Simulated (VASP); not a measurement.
# AlBiF2: single point with PBE+D3(BJ)

AlBiF2, a slab with vacuum:

```
CELL_PARAMETERS angstrom
4.74775 0.00000 0.00000
-2.37388 4.11168 0.00000
0.00000 0.00000 33.25333
ATOMIC_POSITIONS crystal
Al 0.33333 0.66667 0.49131
Bi 0.66667 0.33333 0.47235
F 0.33333 0.66667 0.54179
F 0.66667 0.33333 0.41104
```

The cell was built by a generator and needn't be a form met in nature.

```json
{
  "Program": "VASP 6.6.1",
  "Task": "single point",
  "Functional": "PBE",
  "Dispersion": "D3(BJ)",
  "Potentials or basis": "VASP PAW PBE potentials, release 64 (Al, Bi_d, F)",
  "Cutoff": "520 eV",
  "k mesh": "9 × 9 × 1",
  "Occupations": "gaussian, width 0.02 eV",
  "Spin": "no spin polarisation"
}
```

| Item | Value |
| --- | --- |
| Largest force | 0.131 eV/Å |
| Band gap on the k mesh | 0.33 eV, direct |
| Dispersion energy per atom | -0.084 eV |

Forces in eV/Å, atoms in the order of the input:
```
Al   0.000  0.000 -0.131
Bi   0.000  0.000  0.121
F    0.000  0.000  0.131
F    0.000  0.000 -0.121
```

Levels at points of the mesh, in eV from the valence-band top:
```
           k point  band 14  band 15  band 16  band 17  band 18  band 19
(0.00, 0.00, 0.00)    -3.12     0.00     0.00     0.33     1.57     4.06
```

It took 6.2 min on 1 thread of Intel(R) Xeon(R) 6975P-C (Granite Rapids) (shared host), peak memory 0.78 GiB.

Caveat: spin-orbit coupling is left out, which as a rule narrows the gap of such compounds by several tenths of an eV.
